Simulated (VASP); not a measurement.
```
RbBr
1.0
    0.00000     3.46177     3.46177
    3.46177     0.00000     3.46177
    3.46177     3.46177     0.00000
Rb Br
1 1
Cartesian
  0.00000   0.00000   0.00000
  3.46177   3.46177   3.46177
```

All values below come from r2SCAN meta-GGA, VASP's PBE PAW potentials (set 64) (plane waves; VASP 6.6.1). Run with 400 eV cut-off, 9×9×9 Γ-centred mesh, Gaussian smearing of 0.010 eV, potentials Rb_sv Br.

**Question.** Give the direction-averaged independent-particle dielectric function (no local fields, no excitons; a broadening of 0.1 eV leaves a tail below the gap, and fine structure carries the noise of the k-mesh).

**Answer.** 
| ħω (eV) | ε₁ | ε₂ |
|---|---|---|
| 0.00 | 2.59 | 0.00 |
| 0.40 | 2.59 | 0.00 |
| 0.80 | 2.60 | 0.00 |
| 1.20 | 2.61 | 0.01 |
| 1.60 | 2.63 | 0.01 |
| 2.00 | 2.67 | 0.01 |
| 2.40 | 2.70 | 0.01 |
| 2.80 | 2.75 | 0.01 |
| 3.30 | 2.84 | 0.02 |
| 3.70 | 2.92 | 0.03 |
| 4.10 | 3.04 | 0.04 |
| 4.50 | 3.22 | 0.06 |
| 4.90 | 3.47 | 0.17 |
| 5.30 | 3.49 | 0.58 |
| 5.70 | 3.94 | 0.69 |
| 6.10 | 3.88 | 0.82 |
| 6.60 | 3.98 | 1.95 |
| 7.00 | 3.88 | 2.17 |
| 7.40 | 3.14 | 3.16 |
| 7.80 | 1.09 | 2.70 |
| 8.20 | 1.45 | 2.48 |
| 8.60 | 1.85 | 1.48 |
| 9.00 | 2.74 | 1.42 |
| 9.40 | 3.22 | 2.82 |
| 9.90 | 1.48 | 3.96 |
| 10.30 | 0.49 | 3.18 |
| 10.70 | -0.18 | 2.28 |
| 11.10 | -0.18 | 1.44 |
| 11.50 | 0.25 | 1.17 |
| 11.90 | 0.66 | 0.81 |
| 12.30 | 0.91 | 1.04 |
| 12.80 | 1.04 | 0.84 |
ε₂ peaks at 7.6 eV (height 4.0), 9.9 eV (height 4.0); ε₁(0) averages 2.59, so the electronic refractive index below the gap tends to √2.59 = 1.61.

The compound is RbBr in the rock salt structure. It was relaxed first.
